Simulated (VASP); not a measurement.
Calculation: PBEsol GGA, VASP's PBE PAW potentials (set 64) (plane waves; VASP 6.6.1).

A VASP calculation is set up with these files.

### POSCAR
```
Sb
1
    3.4882755009    -1.9705517528    -0.0431965054
    3.4882755009     1.9705517528    -0.0431965054
    2.4151743174    -0.0000000000     3.1968515837
Sb
2
Direct
  0.2498909706   0.2498909706   0.2498909695
  0.7501090294   0.7501090294   0.7501090305
```

KPOINTS:
```
Automatic mesh
0
Gamma
11 11 11
0 0 0
```

### INCAR
```
SYSTEM = Sb
PREC = Accurate; ENCUT = 500; LREAL = .FALSE.
LASPH = .TRUE.
EDIFF = 1E-6; NELM = 100; ALGO = Normal
LMAXMIX = 4
ISMEAR = 1; SIGMA = 0.1
GGA = PS
IBRION = 2; NSW = 40; ISIF = 3
EDIFFG = -0.02; PSTRESS = 300
LWAVE = .FALSE.; LCHARG = .FALSE.
```

POTCAR, in this order: Sb (PBE.64 set). Program: vasp_std.

Output of the run:

File stdout:
```
...
|           W    W  A    A  R    R  N N  N  II  N N  N  G       !!!           |
|           W WW W  AAAAAA  RRRRR   N  N N  II  N  N N  G  GGG   !            |
|           WW  WW  A    A  R   R   N   NN  II  N   NN  G    G                |
|           W    W  A    A  R    R  N    N  II  N    N   GGGG   !!!           |
|                                                                             |
|     Inconsistent Bravais lattice types found for crystalline and            |
|     reciprocal lattice:                                                     |
|                                                                             |
|        Crystalline: rhombohedral (trigonal)                                 |
|        Reciprocal : base-centered monoclinic                                |
|                    (instead of rhombohedral (trigonal))                     |
|                                                                             |
|     In most cases this is due to inaccuracies in the specification of       |
|     the crytalline lattice vectors.                                         |
|                                                                             |
|     Suggested SOLUTIONS:                                                    |
|      ) Refine the lattice parameters of your structure,                     |
|      ) and/or try changing SYMPREC.                                         |
|                                                                             |
 -----------------------------------------------------------------------------

 LDA part: xc-table for (Slater+PW92), standard interpolation

 -----------------------------------------------------------------------------
|                                                                             |
|     EEEEEEE  RRRRRR   RRRRRR   OOOOOOO  RRRRRR      ###     ###     ###     |
|     E        R     R  R     R  O     O  R     R     ###     ###     ###     |
|     E        R     R  R     R  O     O  R     R     ###     ###     ###     |
|     EEEEE    RRRRRR   RRRRRR   O     O  RRRRRR       #       #       #      |
|     E        R   R    R   R    O     O  R   R                               |
|     E        R    R   R    R   O     O  R    R      ###     ###     ###     |
|     EEEEEEE  R     R  R     R  OOOOOOO  R     R     ###     ###     ###     |
|                                                                             |
|     IBZKPT: not all point group operations associated with the symmetry     |
|     operators of the crystalline lattice are members of the point group     |
|     of the reciprocal lattice.                                              |
|                                                                             |
|       ---->  I REFUSE TO CONTINUE WITH THIS SICK JOB ... BYE!!! <----       |
|                                                                             |
 -----------------------------------------------------------------------------
```

VASP stops with an error: IBZKPT: not all point group operations associated with the symmetry operators of the crystalline lattice are members of the point group of the reciprocal lattice. ----> I REFUSE TO CONTINUE WITH THIS SICK JOB ... BYE!!! <----

The compound is Sb in the a7 structure. It was relaxed first under an external pressure of 30 GPa.
